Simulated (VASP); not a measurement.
Input:

```xyz
7
Lattice="4.1384 0.0000 0.0000 0.0000 4.1384 0.0000 0.0000 0.0000 4.1384" Properties=species:S:1:pos:R:3 pbc="T T T"
Ca     0.1031    -0.0206     0.0292
B      0.7888     2.0457     2.1138
B      3.2664     2.0780     2.0005
B      2.1000     0.8908     2.0379
B      2.0721     3.3014     2.0532
B      1.9822     2.1065     0.8531
B      2.1028     2.0135     3.3276
```

These are PBE GGA, VASP's PBE PAW potentials (set 64) (plane waves; VASP) values and carry that method's errors. Numerical set-up: 400 eV cut-off, 6×6×6 Γ-centred mesh, Gaussian smearing of 0.27 eV, potentials Ca_sv B.

At this cut-off the stress carries a Pulay error, which pulls relaxed volumes low.

What does the run give for the energy per atom (σ→0), pressure, largest force?

| Quantity | Value |
|---|---|
| energy per atom (σ→0) | -6.389 eV/atom |
| pressure | 2.31 GPa |
| largest force | 2.566 eV/Å |

Total energies compare only between runs with the same potentials, cut-off and functional.

The structure comes from a computed database's CaB6 entry; how it stands against other phases isn't given here. The cell was not relaxed at this level.
